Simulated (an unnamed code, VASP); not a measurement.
# NaPbBr3: VASP beside the unnamed code, part 2 of 2

Wanted: the spread between two codes on one cell, functional and k mesh. The cell is generated by rule, not measured, and may not be a known phase. Of the first pair: The two relaxations start from unlike cells of this crystal (the structure described is the unnamed code's start), so only their ends are compared.

VASP 6.6.1 and the unnamed code.

So far: Starting point; the unnamed code: relaxation of cell and atoms, PBE, pair 1; VASP: relaxation of cell and atoms, PBE, pair 1; Side by side.

## (5) VASP: relaxation of cell and atoms, PBE, pair 2

Level of this step: PBE; plane waves and PAW (Na_pv, Pb_d, Br); invented cell (VASP).

The relaxed volume is the usual yardstick between codes: in a stiff, nearly cubic crystal its relative difference is about their pressure difference at one cell divided by the bulk modulus. Its start cell is another than that of the pair before, and may be another structure of the material.

The input, INCAR:

```
SYSTEM = NaPbBr3
PREC = Accurate
ENCUT = 500
EDIFF = 1E-07
NELM = 120
ISMEAR = 0
SIGMA = 0.01
LREAL = .FALSE.
ALGO = Normal
GGA = PE
NBANDS = 27
LORBIT = 11
LWAVE = .FALSE.
LCHARG = .FALSE.
ISIF = 3
IBRION = 2
NSW = 80
EDIFFG = -0.005
LASPH = .TRUE.
GGA_COMPAT = .FALSE.
NELMIN = 4
EFERMI = MIDGAP
KPAR = 2
```

The input, POSCAR:

```
NaPbBr3
1.0
    4.1779870000      2.4121620000      3.6849940000
   -4.1779870000      2.4121620000      3.6849940000
    0.0000000000     -4.8243240000      3.6849940000
Na Pb Br
1 1 3
Direct
    0.8568892288      0.8568892288      0.8568892288
    0.5044273252      0.5044273252      0.5044273252
    0.5402062121      0.5402062121      0.0182634488
    0.0182634929      0.5402062371      0.5402061430
    0.5402062371      0.0182634929      0.5402061430
```

The input, KPOINTS:

```
Automatic mesh
0
Gamma
6 6 6
0 0 0
```

The projector-augmented-wave data sets are Na_pv, Pb_d and Br (PBE family, release 64).

Command:

```sh
$ mpirun -np 2 vasp_std
```

Numbers of over 12 decimals in the logs are rounded to 6 here.

What it wrote:

```text
[... set-up lines as in an earlier step ...]
 entering main loop
       N       E                     dE             d eps       ncg     rms          rms(c)
DAV:   1     0.393624840079E+03    0.39362E+03   -0.18095E+04  1728   0.134E+03
DAV:   2     0.317347553851E+02   -0.36189E+03   -0.35369E+03  2124   0.334E+02
DAV:   3    -0.141844360112E+02   -0.45919E+02   -0.45402E+02  2018   0.131E+02
DAV:   4    -0.160570520602E+02   -0.18726E+01   -0.18657E+01  2186   0.358E+01
[...]
DAV:  14    -0.152717906304E+02    0.33104E-06   -0.11336E-06  2090   0.942E-03    0.213E-03
DAV:  15    -0.152717908075E+02   -0.17714E-06   -0.24224E-07  1581   0.292E-03    0.476E-04
DAV:  16    -0.152717907884E+02    0.19151E-07   -0.14292E-08  1436   0.997E-04
   1 F= -.15271791E+02 E0= -.15271791E+02  d E =-.152718E+02
[... from here on, the cycles between the ionic steps are left out ...]
   2 F= -.15271953E+02 E0= -.15271953E+02  d E =-.162130E-03
   3 F= -.15272019E+02 E0= -.15272019E+02  d E =-.228070E-03
   4 F= -.15272136E+02 E0= -.15272136E+02  d E =-.116713E-03
   5 F= -.15272343E+02 E0= -.15272343E+02  d E =-.324621E-03
   6 F= -.15272414E+02 E0= -.15272414E+02  d E =-.394867E-03
   7 F= -.15272441E+02 E0= -.15272441E+02  d E =-.422101E-03
   8 F= -.15272441E+02 E0= -.15272441E+02  d E =-.422149E-03
   9 F= -.15272447E+02 E0= -.15272447E+02  d E =-.555129E-05
 trial-energy change:   -0.000006  1 .order   -0.000005   -0.000022    0.000011
 step:   1.7433(harm=  1.7433)  dis= 0.00099  next Energy=   -15.272448 (dE=-0.729E-05)
 reached required accuracy - stopping structural energy minimisation
```

From OUTCAR (step 5):

```text
  Total        0.0106334      0.0106334      0.0113939      0.0000000     -0.0000000     -0.0000000
  in kB        0.0769403      0.0769403      0.0824433      0.0000000     -0.0000000     -0.0000000
  external PRESSURE =       0.0787746 kB  Pullay stress =       0.0000000 kB

 POSITION                                       TOTAL-FORCE (eV/Angst)
 -----------------------------------------------------------------------------------
      0.00000      0.00000      9.45249        -0.000000      0.000000     -0.002041
      0.00000      0.00000      5.58074         0.000000      0.000000      0.001344
      0.00000      2.50855      4.02916        -0.000000      0.001492      0.000232
     -2.17247     -1.25428      4.02916        -0.001292     -0.000746      0.000232
      2.17247     -1.25428      4.02916         0.001292     -0.000746      0.000232
 -----------------------------------------------------------------------------------
    total drift:                                0.000000     -0.000724      0.000641

  FREE ENERGIE OF THE ION-ELECTRON SYSTEM (eV)
  ---------------------------------------------------
  free  energy   TOTEN  =       -15.2724465585 eV

  energy  without entropy=      -15.2724465585  energy(sigma->0) =      -15.27244656

[... 1 part as in an earlier step ...]

[... 3 further parts left out ...]
[key lines of the parts left out:]
E-fermi :   0.3746
```

The run keeps the 6 symmetry operations of its start, so it cannot find a distortion of lower symmetry.

## (6) the unnamed code: relaxation of cell and atoms, PBE, pair 2

The same cell, functional and mesh now go to the unnamed code, which takes its cutoff from its data sets.

The cell is taken from a series of runs on this material, whose earlier steps may have relaxed, scaled, displaced or heated it; both programs get it as it stands.

The input, input.yaml:

```yaml
crystal:
  lattice:
    - [4.1779870309, 2.4121619369, 3.6849936671]
    - [-4.1779870309, 2.4121619369, 3.6849936671]
    - [0.0, -4.8243238739, 3.6849936671]
  atoms:
    - { symbol: Na, position: [0.8568893331, 0.8568893331, 0.8568893331] }
    - { symbol: Pb, position: [0.5044274001, 0.5044274001, 0.5044274001] }
    - { symbol: Br, position: [0.5402062661, 0.5402062661, 0.0182635399] }
    - { symbol: Br, position: [0.0182635399, 0.5402062661, 0.5402062661] }
    - { symbol: Br, position: [0.5402062661, 0.0182635399, 0.5402062661] }
kpoints:
  mp_grid: { grid: [6, 6, 6] }
hamiltonian:
  xc: pbe
  pseudopotentials: { kind: nc }
scf:
  occupations: { method: fixed }
output:
  forces: true
  stress: true
  eigenvalues: true
relax:
  adjacent_minimum: "off"
  f_tol: 0.001
  max_steps: 60
  cell: { stress_tol: 0.01 }
```

Command:

```sh
$ dft run input.yaml --threads 8 --pin off --max-ram 14336MiB --backend cpu --events-out ev --progress --plain --runs-dir out
```

What it wrote:

```text
[...]
Crystal: 5 atoms, lattice volume = 222.824 Å³
Basis set: ecut = 1197.300995 eV, 20985 PW (Γ), exchange–correlation on 144×144×144 points (8 copies of the dense FFT grid, shifted against one another)
Bands: 27, of which v1, the nominal top of the filled ones, is band 22 counted from 1 (21 counted from 0)
Symmetry: 6 space group operations
[...]
cell:  # Å, volume = 222.0246 Å³
    - [4.172167, 2.408802, 3.682028]
    - [-4.172167, 2.408802, 3.682028]
    - [0, -4.817603, 3.682028]
  atoms:
    - { symbol: Na, position: [0.856668, 0.856668, 0.856668] }
    - { symbol: Pb, position: [0.506201, 0.506201, 0.506201] }
    - { symbol: Br, position: [0.539281, 0.539281, 0.018562] }
    - { symbol: Br, position: [0.018562, 0.539281, 0.539281] }
    - { symbol: Br, position: [0.539281, 0.018562, 0.539281] }
[key lines of the parts left out:]
SCF converged after 7 iterations
Free energy (F): -5102.845446 eV
Fermi energy:    0.886077 eV
P = ⅓ Tr σ = 0.0003 GPa (0.003 kbar)
```

Elapsed: 92 s, on 8 threads of Arm Neoverse V2, shared host; peak memory 2 GiB.

## (7) Comparison

What differs besides the data sets and the points named for the pairs above, as far as they apply: fixed occupations in the unnamed code, narrow Gaussian smearing in VASP; the data sets hold 44 valence electrons in the unnamed code (on its NC files) and 42 in VASP. Total energies have different zeros and are not compared.

The two programs side by side:

```
                                         quantity  unnamed   VASP  difference
                                      volume (Å³)  222.02  221.43     +0.27 %
edge a after relaxation, in the typed setting (Å)   6.064   6.058     +0.09 %
```

## (8) VASP: relaxation of cell and atoms, PBE, pair 3

The relaxed volume is the usual yardstick between codes: in a stiff, nearly cubic crystal its relative difference is about their pressure difference at one cell divided by the bulk modulus. Its start cell is another than that of the pair before, and may be another structure of the material.

INCAR is that of step 5.

The input, POSCAR:

```
NaPbBr3
1.0
    5.9536929420      0.0000000000      0.0000000000
    0.0000000000      6.2187673254      0.0000000000
    0.0000000000      0.0000000000      5.9536929420
Na Pb Br
1 1 3
Direct
    0.0000000000      0.7015605132      0.0000000000
    0.5000000000      0.4924463483      0.5000000000
    0.0000000000      0.5962786088      0.5000000000
    0.5000000000      0.0441411618      0.5000000000
    0.5000000000      0.5962786088      0.0000000000
```

The input, KPOINTS:

```
Automatic mesh
0
Gamma
4 4 4
0 0 0
```

Command:

```sh
$ mpirun -np 2 vasp_std
```

What it wrote:

```text
[... set-up lines as in an earlier step ...]
 entering main loop
       N       E                     dE             d eps       ncg     rms          rms(c)
DAV:   1     0.401564037974E+03    0.40156E+03   -0.18215E+04   972   0.136E+03
DAV:   2     0.333613045921E+02   -0.36820E+03   -0.36043E+03  1160   0.338E+02
DAV:   3    -0.141977811417E+02   -0.47559E+02   -0.47043E+02  1205   0.135E+02
DAV:   4    -0.160104223626E+02   -0.18126E+01   -0.18059E+01  1189   0.351E+01
[...]
DAV:  13    -0.152766407267E+02    0.41863E-06   -0.10689E-05  1032   0.271E-02    0.421E-03
DAV:  14    -0.152766381403E+02    0.25863E-05   -0.24069E-06  1041   0.813E-03    0.213E-03
DAV:  15    -0.152766381291E+02    0.11278E-07   -0.37777E-07   979   0.524E-03
   1 F= -.15276638E+02 E0= -.15276638E+02  d E =-.152766E+02
[... from here on, the cycles between the ionic steps are left out ...]
   2 F= -.15276646E+02 E0= -.15276646E+02  d E =-.815543E-05
   3 F= -.15276651E+02 E0= -.15276651E+02  d E =-.126749E-04
   4 F= -.15276658E+02 E0= -.15276658E+02  d E =-.746244E-05
   5 F= -.15276674E+02 E0= -.15276674E+02  d E =-.234926E-04
   6 F= -.15276678E+02 E0= -.15276678E+02  d E =-.274245E-04
   7 F= -.15276681E+02 E0= -.15276681E+02  d E =-.303757E-04
[...]
reached required accuracy - stopping structural energy minimisation
```

OUTCAR, selected parts (step 8):

```text
  Total        0.0206299      0.0033313      0.0206299      0.0000000      0.0000000      0.0000000
  in kB        0.1498501      0.0241977      0.1498501      0.0000000      0.0000000      0.0000000
  external PRESSURE =       0.1079660 kB  Pullay stress =       0.0000000 kB

 POSITION                                       TOTAL-FORCE (eV/Angst)
 -----------------------------------------------------------------------------------
     -0.00000      4.36990      0.00000        -0.000000      0.001106      0.000000
      2.97581      3.06676      2.97581         0.000000     -0.001417     -0.000000
     -0.00000      3.71000      2.97581         0.000000     -0.000516     -0.000000
      2.97581      0.27943      2.97581        -0.000000      0.001343      0.000000
      2.97581      3.71000      0.00000         0.000000     -0.000516     -0.000000
 -----------------------------------------------------------------------------------
    total drift:                                0.000000     -0.000094     -0.000001

  FREE ENERGIE OF THE ION-ELECTRON SYSTEM (eV)
  ---------------------------------------------------
  free  energy   TOTEN  =       -15.2766811796 eV

  energy  without entropy=      -15.2766811796  energy(sigma->0) =      -15.27668118

[... 1 part as in an earlier step ...]

[... 3 further parts left out ...]
[key lines of the parts left out:]
E-fermi :   0.4137
```

## (9) the unnamed code: relaxation of cell and atoms, PBE, pair 3

Its own start cell and the same functional and mesh now go to the unnamed code, which takes its cutoff from its data sets.

The two relaxations start from unlike cells of this crystal, so only their ends are compared.

The input, input.yaml:

```yaml
crystal:
  lattice:
    - [5.9560056134, 0.0, 0.0]
    - [0.0, 5.9560056134, 0.0]
    - [0.0, 0.0, 5.9560056134]
  atoms:
    - { symbol: Na, position: [0.0, -0.1007386559, 0.0] }
    - { symbol: Pb, position: [0.5, 0.498455915, 0.5] }
    - { symbol: Br, position: [0.0, 0.5167715793, 0.5] }
    - { symbol: Br, position: [0.5, -0.0005549117, 0.5] }
    - { symbol: Br, position: [0.5, 0.5167715793, 0.0] }
kpoints:
  mp_grid: { grid: [4, 4, 4] }
hamiltonian:
  xc: pbe
  pseudopotentials: { kind: nc }
scf:
  occupations: { method: fixed }
output:
  forces: true
  stress: true
  eigenvalues: true
  write_density: true
  write_potential: true
  elf: true
  volumetric_format: npy
relax:
  adjacent_minimum: "off"
  f_tol: 0.002
  max_steps: 120
  cell: { stress_tol: 0.03 }
```

Command:

```sh
$ dft run input.yaml --threads 8 --pin off --max-ram 14336MiB --backend cpu --events-out ev --progress --plain --runs-dir out
```

What it wrote:

```text
[...]
Crystal: 5 atoms, lattice volume = 211.283 Å³
Basis set: ecut = 1197.300995 eV, 19933 PW (Γ), exchange–correlation on 144×144×144 points (8 copies of the dense FFT grid, shifted against one another)
Bands: 27, of which v1, the nominal top of the filled ones, is band 22 counted from 1 (21 counted from 0)
Symmetry: 8 space group operations
[...]
--- Relaxed structure (15 steps of the walk, 15 accepted, 1 SCFs on fresh bases) ---
[...]
cell:  # Å, volume = 221.2919 Å³
    - [5.954500, 0, 0]
    - [0, 6.241298, 0.0]
    - [0, 0.0, 5.954500]
  atoms:
    - { symbol: Na, position: [0, -0.298511, 0] }
    - { symbol: Pb, position: [0.5, 0.491782, 0.5] }
    - { symbol: Br, position: [0, 0.595836, 0.5] }
    - { symbol: Br, position: [0.5, 0.045762, 0.5] }
    - { symbol: Br, position: [0.5, 0.595836, 0.0] }
[key lines of the parts left out:]
SCF converged after 5 iterations
Free energy (F): -5102.849143 eV
Fermi energy:    0.873224 eV
P = ⅓ Tr σ = 0.0019 GPa (0.019 kbar)
```

Wall time 1.7 min (8 threads of Arm Neoverse V2, shared host); peak memory 1.7 GiB.

## (10) Comparison

What differs besides the data sets and the points named for the pairs above, as far as they apply: the data sets hold 44 valence electrons in the unnamed code (on its NC files) and 42 in VASP. Total energies have different zeros and are not compared.

The two programs side by side:

```
                                         quantity  unnamed   VASP  difference
                                      volume (Å³)  221.29  220.57     +0.33 %
edge a after relaxation, in the typed setting (Å)   5.955   5.952     +0.05 %
edge b after relaxation, in the typed setting (Å)   6.241   6.227     +0.23 %
```

## (11) Results

- difference in volume (relaxation of cell and atoms, PBE, pair 1): -1.5 %
- difference in volume (relaxation of cell and atoms, PBE, pair 2): 0.27 %
- difference in volume (relaxation of cell and atoms, PBE, pair 3): 0.33 %

**Reading.** The difference in volume is -1.5 % (relaxation of cell and atoms, PBE, pair 1), beyond the 1.2 % picked in this series as the mark of a large difference, as far as the stopping tolerances let one tell. The data sets hold unlike numbers of valence electrons (44 in the unnamed code and 42 in VASP), so part of the differences may come from the potentials. What causes the difference of the relaxation of cell and atoms, PBE, pair 1 pair stays open here. 1 further pair of this series is not shown here. How closely two codes agree says nothing of how well the functional describes the real material.

[Lines on the potential files, build, host, timing and source positions are cut from VASP's logs without a mark.]

[Logs are printed without paths, hosts, clocks, repeated set-up lines and the standing remarks that a program may print on its own settings, such as how far it seeks lower states.]

[Hosts, paths, dates, database ids (printed as entryN), source tags and the programs' standing remarks are cut or masked in the printed files.]

[VASP runs that did not converge can be left out without a line of their own.]
